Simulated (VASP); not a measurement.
# La₂O₃, relaxation of the cell: which settings are enough?

La₂O₃, P-3m1 (no. 164), 5 atoms in the cell. PBE; PAW potentials La, O (PBE set). VASP 6.6.1. The cell is changed on purpose: volume scaled by 1.1.

Wanted: cell volume within 0.05 %; lattice lengths within 0.03 %; shortest distances from each atom, periodic images included within 0.002 Å.

What the run is for: cell; Accuracy asked: tight.

The series start from Plane-wave cutoff (eV): 600; k-point mesh: 5 × 5 × 3; Relaxation passes: 2; Ionic threshold (EDIFFG): -0.005; Electronic threshold (eV): 1e-6; Precision mode (PREC): Accurate; Relaxation algorithm: IBRION=2 POTIM=0.5. Each series keeps the choices made before it, and each single choice may use up half of a tolerance. Times cover all steps of a run.

## Plane-wave cutoff (eV)

| Plane-wave cutoff (eV) | Cell volume (Å³) | Lattice lengths, largest deviation against the largest value | Shortest distances from each atom, periodic images included, largest deviation (Å) | Time (s) |
|---|---|---|---|---|
| 400 | 80.66 | 1.7 % | 0.0319 | 224 |
| 460 | 82.62 | 0.27 % | 0.0055 | 141 |
| 520 | 82.99 | 0.039 % | 0.0006 | 142 |
| 600 | 82.9 | 0.11 % | 0.0019 | 183 |
| 700 | 82.91 | 0.081 % | 0.0015 | 301 |
| 840 (reference) | 83.02 | 0 % | 0.0000 | 333 |

Chosen: 840; the next looser run is off by more than half of the tolerance, so convergence isn't shown beyond this value.

## k-point mesh

| k-point mesh | Cell volume (Å³) | Lattice lengths, largest deviation against the largest value | Shortest distances from each atom, periodic images included, largest deviation (Å) | Time (s) |
|---|---|---|---|---|
| 3 × 3 × 2 | 83.06 | 0.089 % | 0.0032 | 219 |
| 4 × 4 × 3 | 83.03 | 0.011 % | 0.0004 | 301 |
| 5 × 5 × 3 | 83.02 | 0.018 % | 0.0007 | 333 |
| 6 × 6 × 4 | 83.05 | 0.013 % | 0.0002 | 505 |
| 8 × 8 × 5 (reference) | 83.06 | 0 % | 0.0000 | 692 |

Chosen: 6 × 6 × 4, the loosest value from which every tighter one stays within half of the tolerance.

## Relaxation passes

| Relaxation passes | Cell volume (Å³) | Lattice lengths, largest deviation against the largest value | Shortest distances from each atom, periodic images included, largest deviation (Å) | Time (s) |
|---|---|---|---|---|
| 1 | 83.05 | 0 % | 0.0000 | 461 |
| 2 | 83.05 | 0 % | 0.0000 | 505 |
| 3 (reference) | 83.05 | 0 % | 0.0000 | 538 |

Chosen: 1.

## Ionic threshold (EDIFFG)

| Ionic threshold (EDIFFG) | Cell volume (Å³) | Lattice lengths, largest deviation against the largest value | Shortest distances from each atom, periodic images included, largest deviation (Å) | Time (s) |
|---|---|---|---|---|
| -0.05 | 83.05 | 0.064 % | 0.0004 | 198 |
| -0.02 | 82.99 | 0.066 % | 0.0015 | 216 |
| -0.01 | 83.09 | 0.035 % | 0.0012 | 259 |
| -0.005 | 83.05 | 0 % | 0.0000 | 461 |
| -0.002 (reference) | 83.05 | 0 % | 0.0000 | 443 |

Chosen: -0.005.

## Electronic threshold (eV)

| Electronic threshold (eV) | Cell volume (Å³) | Lattice lengths, largest deviation against the largest value | Shortest distances from each atom, periodic images included, largest deviation (Å) | Time (s) |
|---|---|---|---|---|
| 0.0001 | 83.11 | 0.064 % | 0.0012 | 775 |
| 1e-5 | 83.05 | 0.022 % | 0.0004 | 452 |
| 1e-6 | 83.05 | 0.036 % | 0.0008 | 461 |
| 1e-7 (reference) | 83.06 | 0 % | 0.0000 | 604 |

Chosen: 1e-7; the next looser run is off by more than half of the tolerance, so convergence isn't shown beyond this value.

## Precision mode (PREC)

| Precision mode (PREC) | Cell volume (Å³) | Lattice lengths, largest deviation against the largest value | Shortest distances from each atom, periodic images included, largest deviation (Å) | Time (s) |
|---|---|---|---|---|
| Normal | 83.06 | 0.011 % | 0.0004 | 301 |
| Accurate (reference) | 83.06 | 0 % | 0.0000 | 604 |

Chosen: Normal.

## Relaxation algorithm

| Relaxation algorithm | Cell volume (Å³) | Lattice lengths, largest deviation against the largest value | Shortest distances from each atom, periodic images included, largest deviation (Å) | Time (s) |
|---|---|---|---|---|
| IBRION=2 POTIM=0.5 | 83.06 | 0 % | 0.0000 | 301 |
| IBRION=2 POTIM=0.2 | 83.07 | 0.039 % | 0.0003 | 441 |
| IBRION=1 POTIM=0.5 | 83.08 | 0.0055 % | 0.0006 | 201 |
| IBRION=1 POTIM=0.2 | 83.03 | 0.018 % | 0.0003 | 254 |

Chosen: IBRION=1 POTIM=0.5, the fastest of those that stay within half of the tolerance.

## All choices together

| Input | Cell volume (Å³) | Lattice lengths, largest deviation against the largest value | Shortest distances from each atom, periodic images included, largest deviation (Å) | Time (s) |
|---|---|---|---|---|
| the program's defaults (naive) | 80.89 | 1.2 % | 0.0276 | 20 |
| chosen settings | 83.08 | 0.005 % | 0.0009 | 201 |
| reference settings throughout | 83.06 | 0 % | 0.0000 | 1220 |

The chosen settings stay within the tolerance of the reference run, but the reference itself isn't shown to be converged in: Plane-wave cutoff (eV), Electronic threshold (eV).

Values of the reference run: Lattice lengths: 3.938, 3.938, 6.184 Å.

## The input

INCAR.step1:
```
GGA = PE
ISMEAR = 0
SIGMA = 0.03
LWAVE = F
LCHARG = F
NSW = 80
PREC = Normal
LASPH = T
LREAL = F
ALGO = Normal
EDIFF = 1E-7
NELM = 200
GGA_COMPAT = F
IBRION = 1
ISIF = 3
EDIFFG = -0.005
NELMIN = 4
ENCUT = 840
EFERMI = MIDGAP
LMAXMIX = 6
KPAR = 4
POTIM = 0.5
```

INCAR.step2, as INCAR.step1 but for:
```
- NSW = 80
- IBRION = 1
- ISIF = 3
- EDIFFG = -0.005
- NELMIN = 4
- POTIM = 0.5
+ ISIF = 2
```

KPOINTS:
```
Automatic mesh
0
Gamma
  6 6 4
  0 0 0
```

POSCAR.step1:
```
La2O3
1.0
    4.0576638417      0.0000000000      0.0000000000
   -2.0288319209      3.5140399670      0.0000000000
    0.0000000000      0.0000000000      6.3092480853
La O
2 3
Direct
    0.3333333333      0.6666666667      0.2462356800
    0.6666666667      0.3333333333      0.7537643200
    0.0000000000      0.0000000000      0.0000000000
    0.3333333333      0.6666666667      0.6458906500
    0.6666666667      0.3333333333      0.3541093500
```

Commands (each step's output is kept before the next begins):
```
cat potpaw_PBE.64/La/POTCAR potpaw_PBE.64/O/POTCAR > POTCAR
cp INCAR.step1 INCAR
cp POSCAR.step1 POSCAR
mpirun -np 4 vasp_std > vasp.out
cp CONTCAR POSCAR
cp INCAR.step2 INCAR
mpirun -np 4 vasp_std > vasp.out
```

The chosen input took VASP 6.6.1 201 s on 4 cores (Intel Xeon Platinum 8259CL @ 2.50GHz (Skylake/Cascade Lake)), a shared host.

## An input that fails: cell relaxed at a low cutoff

It runs to its end, but against the unchanged starting input it is off by 19 % in the cell volume, 11 % in the lattice lengths, 0.2200 Å in the shortest distances from each atom, periodic images included.

Changes against the starting input:
```
(all steps)
- PREC = Accurate
- NELM = 200
- ENCUT = 600
+ PREC = Low
+ NELM = 79
+ ENCUT = 280
```
